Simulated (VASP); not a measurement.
Output of a VASP run:

**OSZICAR**
```
       N       E                     dE             d eps       ncg     rms          rms(c)
DAV:   1     0.193830088420E+03    0.19383E+03   -0.11320E+04  1600   0.143E+03
DAV:   2    -0.980889855993E+00   -0.19481E+03   -0.19298E+03  1744   0.369E+02
DAV:   3    -0.198427585180E+02   -0.18862E+02   -0.18478E+02  2512   0.102E+02
DAV:   4    -0.203059441209E+02   -0.46319E+00   -0.46307E+00  1912   0.168E+01
DAV:   5    -0.203260838323E+02   -0.20140E-01   -0.20139E-01  2592   0.290E+00    0.131E+01
DAV:   6    -0.193492276781E+02    0.97686E+00   -0.40778E+01  2128   0.470E+01    0.998E+00
DAV:   7    -0.180799705645E+02    0.12693E+01   -0.23259E+01  2216   0.321E+01    0.483E+00
DAV:   8    -0.179246915471E+02    0.15528E+00   -0.25995E+00  1984   0.128E+01    0.161E+00
DAV:   9    -0.178976182455E+02    0.27073E-01   -0.28303E-01  2032   0.434E+00    0.388E-01
DAV:  10    -0.178987143391E+02   -0.10961E-02   -0.10281E-02  1736   0.971E-01    0.158E-01
DAV:  11    -0.178987285800E+02   -0.14241E-04   -0.67883E-03  2424   0.598E-01    0.128E-01
DAV:  12    -0.178985277536E+02    0.20083E-03   -0.10304E-03  2024   0.225E-01    0.383E-02
DAV:  13    -0.178985280616E+02   -0.30802E-06   -0.54125E-05  2056   0.583E-02    0.960E-03
DAV:  14    -0.178985271693E+02    0.89235E-06   -0.98923E-06  2368   0.197E-02    0.268E-03
DAV:  15    -0.178985270359E+02    0.13338E-06   -0.41837E-07  1728   0.624E-03    0.107E-03
DAV:  16    -0.178985270969E+02   -0.60994E-07   -0.50926E-08  1096   0.161E-03
   1 F= -.14405894E+02 E0= -.14405608E+02  d E =-.144059E+02
```

File OUTCAR:
```
------------------------ aborting loop because EDIFF is reached ----------------------------------------
  FORCE on cell =-STRESS in cart. coord.  units (eV):
  Direction    XX          YY          ZZ          XY          YZ          ZX
  --------------------------------------------------------------------------------------
  Total        3.4750958      3.4750963      3.4640790      0.0000000      0.0000000      0.0000000
  in kB       99.4978870     99.4979002     99.1824563      0.0000000      0.0000000      0.0000000
  external PRESSURE =      -0.6072522 kB  Pullay stress =     100.0000000 kB
  volume of cell :       55.96
      direct lattice vectors                 reciprocal lattice vectors
     1.693909637 -2.933937750  0.000000000     0.295175132 -0.170419430  0.000000000
     1.693909637  2.933937750  0.000000000     0.295175132  0.170419430  0.000000000
     0.000000000  0.000000000  5.629792371     0.000000000  0.000000000  0.177626444
  FREE ENERGIE OF THE ION-ELECTRON SYSTEM (eV)
  ---------------------------------------------------
  free  energy   TOTEN  =       -17.8985270969 eV

  energy  without entropy=      -17.8976690332  energy(sigma->0) =      -17.89824108
  enthalpy is  TOTEN    =       -14.4058943201 eV   P V=        3.4926327768

 reached required accuracy - stopping structural energy minimisation
```
(Selected blocks of OUTCAR.)

**POSCAR**
```
TiSe2
1
    1.6939096372    -2.9339377495    -0.0000000000
    1.6939096372     2.9339377495     0.0000000000
   -0.0000000000    -0.0000000000     5.6297923711
Ti Se
1 2
Direct
  0.0000000000   0.0000000000   0.0000000000
  0.3333330000   0.6666670000   0.2782970279
  0.6666670000   0.3333330000   0.7217029721
```

Task: Write an INCAR and KPOINTS that could have produced this output.

Result: This is not unique; one that fits is the input of the run itself, PBE GGA, plane waves, VASP's PBE PAW potentials (set 64).

File KPOINTS:
```
kpoints
0
G
  10 10 4
```

### INCAR
```
ALGO = Normal
EDIFF = 1E-7
EDIFFG = -0.01
ENCUT = 480
GGA = PE
IBRION = 2
ISIF = 3
ISMEAR = 1
LASPH = .TRUE.
LCHARG = .FALSE.
LMAXMIX = 4
LREAL = .FALSE.
LWAVE = .FALSE.
NELM = 100
NSW = 40
PREC = Accurate
PSTRESS = 100
SIGMA = 0.1
SYSTEM = TiSe2
```

POTCAR, in this order: Ti_sv Se (PBE.64 set). Program: vasp_std.

Without a dispersion term in the relaxation, distances and binding between the weakly bound layers, chains or molecules are unreliable, and so is what depends on them.

The compound is TiSe2 in the 1T layered structure. It was relaxed first under an external pressure of 10 GPa.
